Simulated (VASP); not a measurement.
Calculation: PBE GGA, VASP's PBE PAW potentials (set 64) (plane waves; VASP 6.6.1).

A VASP calculation is set up with these files.

### KPOINTS
```
Automatic mesh
0
Gamma
6 6 1
0 0 0
```

### INCAR
```
ALGO = Normal   # blocked Davidson
IBRION = 2   # conjugate gradients
SIGMA = 0.05   # width (eV)
EDIFFG = -0.03
LREAL = Auto
LCHARG = F
NELM = 100   # most electronic steps
ISMEAR = 0
LWAVE = T
NSW = 40   # most ionic steps
EDIFF = 1E-5
SYSTEM = Si, (111) planes slid
ISIF = 2   # forces and stress, cell fixed
LASPH = T
SYMPREC = 1E-4
NELMIN = 4
PREC = Normal
ENCUT = 400   # plane-wave cut-off (eV)
GGA = PE
```

**POSCAR**
```
Si, (111) planes slid
1
    3.8402970000     0.0000000000     0.0000000000
   -1.9201480000     3.3257950000     0.0000000000
    0.0000000000     0.0000000000    18.8135360000
Si
12
Direct
  0.0000000000   0.0000000000   0.0001000000
  0.0000000000   1.0000000000   0.1251000000
  0.6666670000   0.3333330000   0.1667670000
  0.6666670000   0.3333330000   0.2917670000
  0.3333330000   0.6666670000   0.3334330000
  0.3333330000   0.6666670000   0.4584330000
  0.0000000000   1.0000000000   0.5001000000
  0.0000000000   0.0000000000   0.6251000000
  0.6666670000   0.3333330000   0.6667670000
  0.6666670000   0.3333330000   0.7917670000
  0.3333330000   0.6666670000   0.8334330000
  0.3333330000   0.6666670000   0.9584330000
```

POTCAR, in this order: Si (PBE.64 set). Program: vasp_std.

What VASP printed:

**OSZICAR**
```
       N       E                     dE             d eps       ncg     rms          rms(c)
DAV:   1     0.101555624043E+03    0.10156E+03   -0.15662E+04   434   0.103E+03
DAV:   2    -0.572763253806E+02   -0.15883E+03   -0.15125E+03   562   0.162E+02
DAV:   3    -0.658908993426E+02   -0.86146E+01   -0.84443E+01   548   0.359E+01
DAV:   4    -0.660835669598E+02   -0.19267E+00   -0.19160E+00   518   0.660E+00
DAV:   5    -0.660904201577E+02   -0.68532E-02   -0.68473E-02   542   0.110E+00    0.120E+01
DAV:   6    -0.653346478252E+02    0.75577E+00   -0.42422E-01   525   0.236E+00    0.735E+00
DAV:   7    -0.649941794472E+02    0.34047E+00   -0.92963E-01   504   0.361E+00    0.454E-01
DAV:   8    -0.649976304106E+02   -0.34510E-02   -0.51337E-02   518   0.959E-01    0.156E-01
DAV:   9    -0.649989203429E+02   -0.12899E-02   -0.19792E-03   542   0.216E-01    0.132E-01
DAV:  10    -0.649993015937E+02   -0.38125E-03   -0.93371E-04   518   0.137E-01    0.914E-02
DAV:  11    -0.649993155773E+02   -0.13984E-04   -0.46252E-05   502   0.319E-02    0.622E-03
DAV:  12    -0.649993178986E+02   -0.23213E-05   -0.24574E-06   343   0.780E-03
   1 F= -.64999318E+02 E0= -.64999318E+02  d E =-.649993E+02
```

### OUTCAR
```
------------------------ aborting loop because EDIFF is reached ----------------------------------------
  FORCE on cell =-STRESS in cart. coord.  units (eV):
  Direction    XX          YY          ZZ          XY          YZ          ZX
  --------------------------------------------------------------------------------------
  Total        3.1993708      3.1993713      2.4797801      0.0000005      0.0000000      0.0000000
  in kB       21.3326322     21.3326352     16.5345748      0.0000032      0.0000000      0.0000000
  external PRESSURE =      19.7332807 kB  Pullay stress =       0.0000000 kB
  volume of cell :      240.29
      direct lattice vectors                 reciprocal lattice vectors
     3.840297000  0.000000000  0.000000000     0.260396527  0.150339955  0.000000000
    -1.920148000  3.325795000  0.000000000     0.000000000  0.300679988  0.000000000
     0.000000000  0.000000000 18.813536000     0.000000000  0.000000000  0.053153219
 POSITION                                       TOTAL-FORCE (eV/Angst)
 -----------------------------------------------------------------------------------
      0.00000      0.00000      0.00188        -0.000000      0.000000     -0.002756
      0.00000      0.00000      2.35357         0.000000     -0.000000      0.002756
      1.92015      1.10860      3.13748        -0.000000      0.000000     -0.002756
      1.92015      1.10860      5.48917         0.000000     -0.000000      0.002756
     -0.00000      2.21720      6.27305        -0.000000      0.000000     -0.002756
     -0.00000      2.21720      8.62475         0.000000     -0.000000      0.002756
      0.00000      0.00000      9.40865        -0.000000      0.000000     -0.002756
      0.00000      0.00000     11.76034         0.000000     -0.000000      0.002756
      1.92015      1.10860     12.54424        -0.000000      0.000000     -0.002756
      1.92015      1.10860     14.89594         0.000000     -0.000000      0.002756
     -0.00000      2.21720     15.67982        -0.000000      0.000000     -0.002756
     -0.00000      2.21720     18.03151         0.000000     -0.000000      0.002756
 -----------------------------------------------------------------------------------
    total drift:                                0.000000      0.000000     -0.002360
  FREE ENERGIE OF THE ION-ELECTRON SYSTEM (eV)
  ---------------------------------------------------
  free  energy   TOTEN  =       -64.9993178986 eV

  energy  without entropy=      -64.9993178986  energy(sigma->0) =      -64.99931790

 reached required accuracy - stopping structural energy minimisation
```
(Selected blocks of OUTCAR.)

The cell is a supercell, built from Si (diamond). It is the starting point of a slip series: the slip is zero here, so despite the title this is the perfect crystal. Its stress should be the same in all directions; the difference between XX and ZZ is an artefact of numerical settings such as the single k-point along the long axis.
